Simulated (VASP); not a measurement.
## free-standing square Fe monolayer, spacing 2.394 A: magnetic orders

Is free-standing square Fe monolayer, spacing 2.394 A a ferromagnet or an antiferromagnet at this level?

Main program and level: VASP 6.6.1; PBE, DFT+U (Fe d 4 eV), spin-polarised from a ferromagnetic start; plane waves and PAW (Fe), in the first sound run; inputs show where later runs differ.

## 1. The structure

The cell holds 4 atoms: 4 Fe. Cell: a = 4.788 Å, b = 4.788 Å, c = 14.000 Å, α = 90.0°, β = 90.0°, γ = 90.0°. It derives from Fe (free-standing square Fe monolayer, spacing 2.394 A), repeated 2×2×1. model lattice. Vacuum lies along c.

## 2. Relax in the ferromagnetic state

All later runs share one geometry, relaxed here from a start with parallel moments; where they turned over, the text says so.

Input file INCAR:

```
SYSTEM = Fe
PREC = Normal
ENCUT = 350
EDIFF = 1E-05
NELM = 120
ISMEAR = 1
SIGMA = 0.05
LREAL = .FALSE.
ALGO = Normal
GGA = PE
NBANDS = 31
ISPIN = 2
MAGMOM = 3 3 3 3
LDAU = .TRUE.
LDAUTYPE = 2
LDAUL = 2
LDAUU = 4
LDAUJ = 0
LDAUPRINT = 1
LASPH = .TRUE.
LMAXMIX = 4
LORBIT = 11
LWAVE = .FALSE.
LCHARG = .FALSE.
KPAR = 2
IBRION = 2
NSW = 30
ISIF = 2
EDIFFG = -0.02
POTIM = 0.4
MAXMIX = 40
```

Input file POSCAR:

```
Fe
1.0
    4.7880000000      0.0000000000      0.0000000000
    0.0000000000      4.7880000000      0.0000000000
    0.0000000000      0.0000000000     14.0000000000
Fe
4
Direct
    0.0000000000      0.0000000000      0.5000000000
    0.0000000000      0.5000000000      0.5000000000
    0.5000000000      0.0000000000      0.5000000000
    0.5000000000      0.5000000000      0.5000000000
```

Input file KPOINTS:

```
Automatic mesh
0
Gamma
5 5 1
0 0 0
```

Potentials, in the order of the species: Fe (PBE family, release 64).

Run with:

```console
mpirun -np 2 vasp_std
```

Output:

```text
[banner, memory and clock lines left out]
running    2 mpi-ranks, on    1 nodes
 distrk:  each k-point on    1 cores,    2 groups
 distr:  one band on    1 cores,    1 groups

 POSCAR found type information on POSCAR Fe
 POSCAR found :  1 types and       4 ions
 LDA part: xc-table for (Slater+PW92), standard interpolation
 POSCAR, INCAR and KPOINTS ok, starting setup
 FFT: planning ... GRIDC
 FFT: planning ... GRID_SOFT
 FFT: planning ... GRID
 WAVECAR not read
 entering main loop
       N       E                     dE             d eps       ncg     rms          rms(c)
DAV:   1     0.180275082720E+03    0.18028E+03   -0.91858E+03   744   0.606E+02
DAV:   2    -0.572811685224E+01   -0.18600E+03   -0.17072E+03   751   0.195E+02
DAV:   3    -0.141461422475E+02   -0.84180E+01   -0.81847E+01   900   0.546E+01
DAV:   4    -0.142761267923E+02   -0.12998E+00   -0.12952E+00   800   0.878E+00
DAV:   5    -0.142777651018E+02   -0.16383E-02   -0.16375E-02   920   0.652E-01    0.189E+01
DAV:   6    -0.151376953224E+02   -0.85993E+00   -0.23841E+01   817   0.509E+01    0.117E+01
DAV:   7    -0.151734757258E+02   -0.35780E-01   -0.21162E+00   811   0.144E+01    0.630E+00
DAV:   8    -0.152610942507E+02   -0.87619E-01   -0.15209E-01   836   0.246E+00    0.338E+00
DAV:   9    -0.153783166243E+02   -0.11722E+00   -0.23111E-01   844   0.346E+00    0.170E+00
DAV:  10    -0.154415408086E+02   -0.63224E-01   -0.11531E-01   804   0.339E+00    0.994E-01
DAV:  11    -0.154563179727E+02   -0.14777E-01   -0.95425E-03   831   0.808E-01    0.432E-01
DAV:  12    -0.154702322674E+02   -0.13914E-01   -0.32238E-03   758   0.510E-01    0.188E-01
DAV:  13    -0.154825060692E+02   -0.12274E-01   -0.11244E-03   744   0.198E-01    0.552E-02
DAV:  14    -0.154885128930E+02   -0.60068E-02   -0.34065E-04   776   0.142E-01    0.489E-02
DAV:  15    -0.154904506999E+02   -0.19378E-02   -0.31140E-04   744   0.130E-01    0.206E-02
DAV:  16    -0.154908766673E+02   -0.42597E-03   -0.68344E-05   686   0.408E-02    0.194E-02
DAV:  17    -0.154910402666E+02   -0.16360E-03   -0.36827E-05   779   0.487E-02    0.176E-02
DAV:  18    -0.154911252974E+02   -0.85031E-04   -0.33523E-05   741   0.406E-02    0.122E-02
DAV:  19    -0.154911742994E+02   -0.49002E-04   -0.30156E-05   669   0.322E-02    0.569E-03
DAV:  20    -0.154912681092E+02   -0.93810E-04   -0.47645E-06   584   0.109E-02    0.337E-03
DAV:  21    -0.154913588336E+02   -0.90724E-04   -0.50422E-06   608   0.805E-03    0.156E-03
DAV:  22    -0.154913952746E+02   -0.36441E-04   -0.15577E-06   568   0.618E-03    0.112E-03
DAV:  23    -0.154913997720E+02   -0.44975E-05   -0.26564E-07   532   0.314E-03
   1 F= -.15491400E+02 E0= -.15491266E+02  d E =-.154914E+02  mag=    12.6414
 curvature:   0.00 expect dE= 0.000E+00 dE for cont linesearch  0.000E+00
 trial: gam= 0.00000 g(F)=  0.524E-60 g(S)=  0.000E+00 ort = 0.000E+00 (trialstep = 0.100E+01)
 search vector abs. value=  0.100E-09
 reached required accuracy - stopping structural energy minimisation
```

Wall time 33 s (2 MPI ranks of Intel Xeon Platinum 8259CL at 2.50GHz (Skylake/Cascade Lake), shared host); peak memory 0.46 GiB; 64 s of CPU time.

The logs omit lines about the potential files and the build; timing stands in the text.

OUTCAR, selected parts (step 2):

```text
ion  position               nearest neighbor table
   1  0.000  0.000  0.500-   2 2.39   3 2.39   2 2.39   3 2.39
   2  0.000  0.500  0.500-   1 2.39   4 2.39   1 2.39   4 2.39
   3  0.500  0.000  0.500-   1 2.39   4 2.39   4 2.39   1 2.39
   4  0.500  0.500  0.500-   2 2.39   3 2.39   3 2.39   2 2.39

  LATTYP: Found a simple tetragonal cell.
 ALAT       =     4.7880000000
 C/A-ratio  =     2.9239766082

 Subroutine GETGRP returns: Found 16 space group operations
 (whereof 16 operations were pure point group operations)

The static configuration has the point symmetry D_4h.

 Found      6 irreducible k-points:

   k-points           NKPTS =      6   k-points in BZ     NKDIM =      6   number of bands    NBANDS=     31

   dimension x,y,z NGX =    24 NGY =   24 NGZ =   64
   dimension x,y,z NGXF=    48 NGYF=   48 NGZF=  128

   ENCUT  =  350.0 eV  25.72 Ry    5.07 a.u.   7.30  7.30 21.36*2*pi/ulx,y,z

   NELECT =      32.0000    total number of electrons

 k-points in reciprocal lattice and weights: Automatic mesh
   0.00000000  0.00000000  0.00000000       0.040
   0.20000000  0.00000000  0.00000000       0.160
   0.40000000  0.00000000  0.00000000       0.160
   0.20000000  0.20000000  0.00000000       0.160
   0.40000000  0.20000000  0.00000000       0.320
   0.40000000  0.40000000  0.00000000       0.160

atom =   1  type =  1  l = 2

 onsite density matrix

spin component  1

  0.9441 -0.0000  0.0000  0.0000 -0.0000
 -0.0000  0.9464 -0.0000  0.0000 -0.0000
  0.0000 -0.0000  0.9525  0.0000 -0.0000
  0.0000  0.0000  0.0000  0.9464 -0.0000
 -0.0000 -0.0000 -0.0000 -0.0000  0.9302

spin component  2

  0.2317  0.0000 -0.0000  0.0000  0.0000
  0.0000  0.2175  0.0000 -0.0000  0.0000
 -0.0000  0.0000  0.0266 -0.0000  0.0000
  0.0000 -0.0000 -0.0000  0.2175  0.0000
  0.0000  0.0000  0.0000  0.0000  0.6934

 occupancies and eigenvectors

  o =  0.0266  v =  0.0000  0.0000  0.0000  0.0000  0.0000  0.0000 -0.0000  1.0000 -0.0000 -0.0000      0.0000  0.0000  0.0000  0.0000  0.0000  0.0000  0.0000  0.0000  0.0000  0.0000
  o =  0.2175  v =  0.0000  0.0000  0.0000  0.0000  0.0000  0.0000 -0.0718 -0.0000  0.9974 -0.0000      0.0000  0.0000  0.0000  0.0000  0.0000  0.0000  0.0000  0.0000  0.0000  0.0000
  o =  0.2175  v =  0.0000  0.0000  0.0000  0.0000  0.0000  0.0000 -0.9974 -0.0000 -0.0718  0.0000      0.0000  0.0000  0.0000  0.0000  0.0000  0.0000  0.0000  0.0000  0.0000  0.0000
  o =  0.2317  v =  0.0000  0.0000  0.0000  0.0000  0.0000  1.0000  0.0000  0.0000  0.0000  0.0000      0.0000  0.0000  0.0000  0.0000  0.0000  0.0000  0.0000  0.0000  0.0000  0.0000
  o =  0.6934  v =  0.0000  0.0000  0.0000  0.0000  0.0000  0.0000  0.0000  0.0000 -0.0000  1.0000      0.0000  0.0000  0.0000  0.0000  0.0000  0.0000  0.0000  0.0000  0.0000  0.0000
  o =  0.9302  v =  0.0000  0.0000 -0.0000 -0.0000 -1.0000  0.0000  0.0000  0.0000  0.0000  0.0000      0.0000  0.0000  0.0000  0.0000  0.0000  0.0000  0.0000  0.0000  0.0000  0.0000
  o =  0.9441  v =  1.0000  0.0000  0.0000  0.0000  0.0000  0.0000  0.0000  0.0000  0.0000  0.0000      0.0000  0.0000  0.0000  0.0000  0.0000  0.0000  0.0000  0.0000  0.0000  0.0000
  o =  0.9464  v =  0.0000 -0.9985 -0.0000  0.0541 -0.0000  0.0000  0.0000  0.0000  0.0000  0.0000      0.0000  0.0000  0.0000  0.0000  0.0000  0.0000  0.0000  0.0000  0.0000  0.0000
  o =  0.9464  v =  0.0000 -0.0541 -0.0000 -0.9985 -0.0000  0.0000  0.0000  0.0000  0.0000  0.0000      0.0000  0.0000  0.0000  0.0000  0.0000  0.0000  0.0000  0.0000  0.0000  0.0000
  o =  0.9525  v =  0.0000 -0.0000  1.0000  0.0000 -0.0000  0.0000  0.0000  0.0000  0.0000  0.0000      0.0000  0.0000  0.0000  0.0000  0.0000  0.0000  0.0000  0.0000  0.0000  0.0000

atom =   2  type =  1  l = 2

 onsite density matrix

spin component  1

  0.9441  0.0000  0.0000  0.0000 -0.0000
  0.0000  0.9464  0.0000 -0.0000  0.0000
  0.0000  0.0000  0.9525  0.0000  0.0000
  0.0000 -0.0000  0.0000  0.9464  0.0000
 -0.0000  0.0000  0.0000  0.0000  0.9302

spin component  2

  0.2317 -0.0000 -0.0000 -0.0000 -0.0000
 -0.0000  0.2175 -0.0000  0.0000 -0.0000
 -0.0000 -0.0000  0.0266  0.0000  0.0000
 -0.0000  0.0000  0.0000  0.2175 -0.0000
 -0.0000 -0.0000  0.0000 -0.0000  0.6934

 occupancies and eigenvectors

  o =  0.0266  v =  0.0000  0.0000  0.0000  0.0000  0.0000  0.0000 -0.0000  1.0000  0.0000 -0.0000      0.0000  0.0000  0.0000  0.0000  0.0000  0.0000  0.0000  0.0000  0.0000  0.0000
  o =  0.2175  v =  0.0000  0.0000  0.0000  0.0000  0.0000  0.0000 -0.0687 -0.0000 -0.9976 -0.0000      0.0000  0.0000  0.0000  0.0000  0.0000  0.0000  0.0000  0.0000  0.0000  0.0000
  o =  0.2175  v =  0.0000  0.0000  0.0000  0.0000  0.0000  0.0000  0.9976  0.0000 -0.0687 -0.0000      0.0000  0.0000  0.0000  0.0000  0.0000  0.0000  0.0000  0.0000  0.0000  0.0000
  o =  0.2317  v =  0.0000  0.0000  0.0000  0.0000  0.0000  1.0000  0.0000  0.0000  0.0000  0.0000      0.0000  0.0000  0.0000  0.0000  0.0000  0.0000  0.0000  0.0000  0.0000  0.0000
  o =  0.6934  v =  0.0000  0.0000  0.0000  0.0000  0.0000  0.0000  0.0000  0.0000  0.0000  1.0000      0.0000  0.0000  0.0000  0.0000  0.0000  0.0000  0.0000  0.0000  0.0000  0.0000
  o =  0.9302  v =  0.0000  0.0000 -0.0000  0.0000  1.0000  0.0000  0.0000  0.0000  0.0000  0.0000      0.0000  0.0000  0.0000  0.0000  0.0000  0.0000  0.0000  0.0000  0.0000  0.0000
  o =  0.9441  v =  1.0000  0.0000  0.0000  0.0000  0.0000  0.0000  0.0000  0.0000  0.0000  0.0000      0.0000  0.0000  0.0000  0.0000  0.0000  0.0000  0.0000  0.0000  0.0000  0.0000
  o =  0.9464  v =  0.0000 -0.9999 -0.0000 -0.0102  0.0000  0.0000  0.0000  0.0000  0.0000  0.0000      0.0000  0.0000  0.0000  0.0000  0.0000  0.0000  0.0000  0.0000  0.0000  0.0000
  o =  0.9464  v =  0.0000  0.0102  0.0000 -0.9999 -0.0000  0.0000  0.0000  0.0000  0.0000  0.0000      0.0000  0.0000  0.0000  0.0000  0.0000  0.0000  0.0000  0.0000  0.0000  0.0000
  o =  0.9525  v =  0.0000 -0.0000  1.0000  0.0000  0.0000  0.0000  0.0000  0.0000  0.0000  0.0000      0.0000  0.0000  0.0000  0.0000  0.0000  0.0000  0.0000  0.0000  0.0000  0.0000

atom =   3  type =  1  l = 2

 onsite density matrix

spin component  1

  0.9441 -0.0000  0.0000 -0.0000 -0.0000
 -0.0000  0.9464 -0.0000  0.0000  0.0000
  0.0000 -0.0000  0.9525 -0.0000 -0.0000
 -0.0000  0.0000 -0.0000  0.9464 -0.0000
 -0.0000  0.0000 -0.0000 -0.0000  0.9302

spin component  2

  0.2317  0.0000 -0.0000  0.0000  0.0000
  0.0000  0.2175  0.0000  0.0000 -0.0000
 -0.0000  0.0000  0.0266  0.0000  0.0000
  0.0000  0.0000  0.0000  0.2175  0.0000
  0.0000 -0.0000  0.0000  0.0000  0.6934

 occupancies and eigenvectors

[...]
o =  0.9464  v =  0.0000  0.4564 -0.0000  0.8898  0.0000  0.0000  0.0000  0.0000  0.0000  0.0000      0.0000  0.0000  0.0000  0.0000  0.0000  0.0000  0.0000  0.0000  0.0000  0.0000
  o =  0.9464  v =  0.0000 -0.8898  0.0000  0.4564 -0.0000  0.0000  0.0000  0.0000  0.0000  0.0000      0.0000  0.0000  0.0000  0.0000  0.0000  0.0000  0.0000  0.0000  0.0000  0.0000
  o =  0.9525  v =  0.0000 -0.0000 -1.0000  0.0000  0.0000  0.0000  0.0000  0.0000  0.0000  0.0000      0.0000  0.0000  0.0000  0.0000  0.0000  0.0000  0.0000  0.0000  0.0000  0.0000

atom =   4  type =  1  l = 2

 onsite density matrix

spin component  1

  0.9441  0.0000  0.0000  0.0000  0.0000
  0.0000  0.9464  0.0000  0.0000  0.0000
  0.0000  0.0000  0.9525  0.0000 -0.0000
  0.0000  0.0000  0.0000  0.9464  0.0000
  0.0000  0.0000 -0.0000  0.0000  0.9302

spin component  2

  0.2317 -0.0000  0.0000 -0.0000 -0.0000
 -0.0000  0.2175 -0.0000 -0.0000 -0.0000
  0.0000 -0.0000  0.0266 -0.0000  0.0000
 -0.0000 -0.0000 -0.0000  0.2175 -0.0000
 -0.0000 -0.0000  0.0000 -0.0000  0.6934

 occupancies and eigenvectors

  o =  0.0266  v =  0.0000  0.0000  0.0000  0.0000  0.0000  0.0000  0.0000  1.0000 -0.0000 -0.0000      0.0000  0.0000  0.0000  0.0000  0.0000  0.0000  0.0000  0.0000  0.0000  0.0000
  o =  0.2175  v =  0.0000  0.0000  0.0000  0.0000  0.0000  0.0000  0.1130 -0.0000 -0.9936 -0.0000      0.0000  0.0000  0.0000  0.0000  0.0000  0.0000  0.0000  0.0000  0.0000  0.0000
  o =  0.2175  v =  0.0000  0.0000  0.0000  0.0000  0.0000  0.0000  0.9936 -0.0000  0.1130 -0.0000      0.0000  0.0000  0.0000  0.0000  0.0000  0.0000  0.0000  0.0000  0.0000  0.0000
  o =  0.2317  v =  0.0000  0.0000  0.0000  0.0000  0.0000  1.0000  0.0000  0.0000  0.0000  0.0000      0.0000  0.0000  0.0000  0.0000  0.0000  0.0000  0.0000  0.0000  0.0000  0.0000
  o =  0.6934  v =  0.0000  0.0000  0.0000  0.0000  0.0000  0.0000  0.0000  0.0000  0.0000  1.0000      0.0000  0.0000  0.0000  0.0000  0.0000  0.0000  0.0000  0.0000  0.0000  0.0000
  o =  0.9302  v =  0.0000  0.0000  0.0000  0.0000 -1.0000  0.0000  0.0000  0.0000  0.0000  0.0000      0.0000  0.0000  0.0000  0.0000  0.0000  0.0000  0.0000  0.0000  0.0000  0.0000
  o =  0.9441  v =  1.0000  0.0000  0.0000  0.0000  0.0000  0.0000  0.0000  0.0000  0.0000  0.0000      0.0000  0.0000  0.0000  0.0000  0.0000  0.0000  0.0000  0.0000  0.0000  0.0000
  o =  0.9464  v =  0.0000  0.8403 -0.0000  0.5421  0.0000  0.0000  0.0000  0.0000  0.0000  0.0000      0.0000  0.0000  0.0000  0.0000  0.0000  0.0000  0.0000  0.0000  0.0000  0.0000
  o =  0.9464  v =  0.0000 -0.5421  0.0000  0.8403 -0.0000  0.0000  0.0000  0.0000  0.0000  0.0000      0.0000  0.0000  0.0000  0.0000  0.0000  0.0000  0.0000  0.0000  0.0000  0.0000
  o =  0.9525  v =  0.0000  0.0000  1.0000  0.0000  0.0000  0.0000  0.0000  0.0000  0.0000  0.0000      0.0000  0.0000  0.0000  0.0000  0.0000  0.0000  0.0000  0.0000  0.0000  0.0000

 average (electrostatic) potential at core
       1 -52.6404       2 -52.6404       3 -52.6404       4 -52.6404

 E-fermi :  -2.7549

 spin component 1
 k-point     1 :       0.0000    0.0000    0.0000
  band No.  band energies     occupation
    ...
     18      -6.6687      1.00000
     19      -6.6687      1.00000
     20      -5.7868      1.00000
     21      -4.3928      1.00000
     22      -2.8257      1.03117
     23      -1.8039     -0.00000
     24      -1.8039     -0.00000
     25       1.0314      0.00000
     26       1.0314      0.00000
     27       1.1385      0.00000
    ...

 k-point     2 :       0.2000    0.0000    0.0000
  band No.  band energies     occupation
    ...
     18      -6.7152      1.00000
     19      -6.6825      1.00000
     20      -5.8894      1.00000
     21      -4.7200      1.00000
     22      -3.3533      1.00000
     23      -2.4441     -0.00000
     24      -1.3200      0.00000
     25       1.1668      0.00000
     26       1.3921      0.00000
     27       1.8064      0.00000
    ...

 k-point     3 :       0.4000    0.0000    0.0000
  band No.  band energies     occupation
    ...
     18      -6.4682      1.00000
     19      -6.3143      1.00000
     20      -6.1531      1.00000
     21      -5.5187      1.00000
     22      -5.3031      1.00000
     23      -1.4435      0.00000
     24      -0.1234      0.00000
     25       0.0054      0.00000
     26       1.4608      0.00000
     27       1.5924      0.00000
    ...

 k-point     4 :       0.2000    0.2000    0.0000
  band No.  band energies     occupation
    ...
     19      -6.8452      1.00000
     20      -5.9703      1.00000
     21      -5.0009      1.00000
     22      -2.9593      1.00000
     23      -2.9593      1.00000
     24      -2.0817     -0.00000
     25       1.1304      0.00000
     26       1.6465      0.00000
     27       2.1120      0.00000
     28       2.1120      0.00000
    ...

 k-point     5 :       0.4000    0.2000    0.0000
  band No.  band energies     occupation
    ...
     18      -6.7029      1.00000
     19      -6.4676      1.00000
     20      -5.9791      1.00000
     21      -5.7177      1.00000
     22      -4.9005      1.00000
     23      -2.0089     -0.00000
     24      -1.1117      0.00000
     25      -0.6666      0.00000
     26       0.3165      0.00000
     27       2.4092      0.00000
    ...

 k-point     6 :       0.4000    0.4000    0.0000
  band No.  band energies     occupation
    ...
     19      -6.8997      1.00000
     20      -6.2626      1.00000
     21      -5.3322      1.00000
     22      -4.0118      1.00000
     23      -4.0118      1.00000
     24      -2.6418     -0.00313
     25      -0.1946      0.00000
     26       1.1955      0.00000
     27       1.1955      0.00000
     28       2.5562      0.00000
    ...

  Total        1.2323519      1.2323519     -0.2464437      0.0000000     -0.0000000      0.0000000
  in kB        6.1518963      6.1518963     -1.2302463      0.0000000     -0.0000000      0.0000000
  external PRESSURE =       3.6911821 kB  Pullay stress =       0.0000000 kB

  energy-cutoff  :      350.00
  volume of cell :      320.95
      direct lattice vectors                 reciprocal lattice vectors
     4.788000000  0.000000000  0.000000000     0.208855472  0.000000000  0.000000000
     0.000000000  4.788000000  0.000000000     0.000000000  0.208855472  0.000000000
     0.000000000  0.000000000 14.000000000     0.000000000  0.000000000  0.071428571

 POSITION                                       TOTAL-FORCE (eV/Angst)
 -----------------------------------------------------------------------------------
      0.00000      0.00000      7.00000        -0.000000      0.000000      0.000000
      0.00000      2.39400      7.00000         0.000000      0.000000     -0.000000
      2.39400      0.00000      7.00000         0.000000      0.000000      0.000000
      2.39400      2.39400      7.00000        -0.000000     -0.000000     -0.000000
 -----------------------------------------------------------------------------------
    total drift:                                0.000000      0.000000     -0.000000

  FREE ENERGIE OF THE ION-ELECTRON SYSTEM (eV)
  ---------------------------------------------------
  free  energy   TOTEN  =       -15.4913997720 eV

  energy  without entropy=      -15.4909989742  energy(sigma->0) =      -15.49126617

 reached required accuracy - stopping structural energy minimisation

 total charge
# of ion       s       p       d       tot
------------------------------------------
    1        0.498   0.328   6.087   6.912
    2        0.498   0.328   6.087   6.912
    3        0.498   0.328   6.087   6.912
    4        0.498   0.328   6.087   6.912
--------------------------------------------------
tot          1.990   1.311  24.348  27.650

 magnetization (x)
# of ion       s       p       d       tot
------------------------------------------
    1        0.012  -0.064   3.331   3.279
    2        0.012  -0.064   3.331   3.279
    3        0.012  -0.064   3.331   3.279
    4        0.012  -0.064   3.331   3.279
--------------------------------------------------
tot          0.046  -0.257  13.326  13.115

[... 6 further parts left out ...]
```

The magnetic state follows from one typed start and may not be the lowest. A U on the itinerant d states of such a compound is hard to justify; it moves the bands at the Fermi level and favours large moments. The run keeps the 16 symmetry operations of its start, so it cannot find a distortion of lower symmetry.

The forces vanish from the start, and no atom moves.

This step gave:

```yaml
electronic_cycles: 23
electrons: 32
free_energy_toten: -15.49 eV
energy_at_zero_smearing: -15.49 eV
fermi_energy: -2.755 eV
moment_of_the_cell_from_the_last_line_of_the_log: 12.64 μB
labelled_metallic_from_the_levels_on_this_mesh: yes
```

Spin moment in the PAW sphere by atom:

```tsv
atom	spin moment in the PAW sphere (μB)
Fe1	3.28
Fe2	3.28
Fe3	3.28
Fe4	3.28
```

The start already met the threshold, so nothing moved.

(Continued in part 2 of 4.)

[Lines on the potential files, build, host, timing and source positions are cut from VASP's logs without a mark.]

[Logs are printed without paths, hosts, clocks, repeated set-up lines and the standing remarks that a program may print on its own settings, such as how far it seeks lower states.]

[Hosts, paths, dates, database ids (printed as entryN), source tags and the programs' standing remarks are cut or masked in the printed files.]

[In band tables of VASP the shares of atoms and orbitals are scaled to a sum of 1 inside the atoms' spheres.]

[Runs that stopped without an error message from VASP are left out.]
